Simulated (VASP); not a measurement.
# C₂H₂: constrained molecular dynamics

C₂H₂, molecule in box, 4 atoms in the cell. PBE, constrained or biased molecular dynamics; PAW potentials C, H (PBE set).

Held coordinates: R 1 2.

## Input

INCAR:
```
PREC = Normal
EDIFF = 1E-5
LREAL = F
ALGO = Normal
NELMIN = 4
ISYM = 0
LWAVE = F
LCHARG = F
IBRION = 0
ISIF = 2
TEBEG = 400
POTIM = 1.0
RANDOM_SEED = 473076 0 0
ENCUT = 400
ISMEAR = 0
SIGMA = 0.02
MDALGO = 2
SMASS = 0
LBLUEOUT = T
NSW = 40
```

KPOINTS:
```
k-points
0
Gamma
  1 1 1
```

ICONST:
```
R 1 2 0
R 1 3 7
A 2 1 3 7
M 1 2 3 7
P 1 2 1 3 7
W 1 2 1.44 9 14 7
cX 1 7
X 2 7
```

POSCAR:
```
HC
1.0
    8.0000000000      0.0000000000      0.0000000000
    0.0000000000      9.5000000000      0.0000000000
    0.0000000000      0.0000000000      8.0000000000
C H
2 2
Direct
    0.5194375000      0.4429368400      0.5250500000
    0.4805625000      0.5570631500      0.4749500000
    0.5540250000      0.3414210500      0.5696125000
    0.4459750000      0.6585789500      0.4303875000
```

Commands:
```
cat potpaw_PBE.64/C/POTCAR potpaw_PBE.64/H/POTCAR > POTCAR
mpirun -np 1 vasp_gam > vasp.out
```

## Result

- Mean force dA/dxi (eV per unit): -1.55

The thermostat is set to 400 K; after its first fifth the run averages 491 K.

The constraints are off by 5.0e-06 at most, with SHAKETOL = 1e-05.

ICONST:
```
R 1 2 0
R 1 3 7
A 2 1 3 7
M 1 2 3 7
P 1 2 1 3 7
W 1 2 1.44 9 14 7
cX 1 7
X 2 7
```

REPORT:
```
MDALGO =   2
               SCALING =       0
                 CNEXP =     9.000   14.000
           EQUI_REGIME =      0
          SHAKEMAXITER =      1000
              SHAKETOL =   0.100000E-04
          SHAKETOLSOFT =   0.100000E-04
              SHAKESCA =    2.00000000
           RANDOM_SEED =            473076                0                0

   original number of atomic DOF:          9
   number of independent constraints:      1
   number of active DOF:                   8

========================================
         MD step No.       1
========================================

  Atomic velocities initialized by STEP_tb

  >Monit_coord
   mc> R          1.06476
   mc> A          3.14153
   mc> M          0.06613
   mc> P          1.12421
   mc> W          0.87641
   mc> cX         4.15550
   mc> X          0.48056

  SHAKE converged in   13 steps

  >Const_coord
   cc> R    1.19702   1.19702  0.370779E-05

  >Blue_moon
        lambda        |z|^(-1/2)    GkT           |z|^(-1/2)*(lambda+GkT)
   b_m> -0.945069E+01  0.245061E+01  0.119326E-13 -0.231600E+02

  >Energies
                    E_tot             E_pot             E_kin               EPS                ES
[... 57 lines left out ...]
   mc> M          0.11339
   mc> P          1.06859
   mc> W          0.87641
   mc> cX         4.09711
   mc> X          0.49122

  SHAKE converged in   12 steps

  >Const_coord
   cc> R    1.19702   1.19702  0.278276E-05

  >Blue_moon
        lambda        |z|^(-1/2)    GkT           |z|^(-1/2)*(lambda+GkT)
   b_m> -0.354560E+01  0.245061E+01 -0.176641E-13 -0.868889E+01

  >Energies
                    E_tot             E_pot             E_kin               EPS                ES
   e_b>   -0.22862633E+02   -0.22618515E+02    0.88122378E-01    0.41621904E-01   -0.35365604E+00

  >Temperature
               T_sim     T_inst
   tmprt>    400.000    255.653

  >Thermostat:
           s(n+1) sdot(n+1)      s(n)   sdot(n)        Qs
   s_b>  -1.22497   0.05752  -1.28249   0.05754   0.00379

           RANDOM_SEED =            473076               24                0
```

Limits: the run is only 0.04 ps long, so its averages are rough.

VASP 6.6.1 took 163 s on 1 core (Intel Xeon Platinum 8375C @ 2.90GHz (Ice Lake)), a shared host.
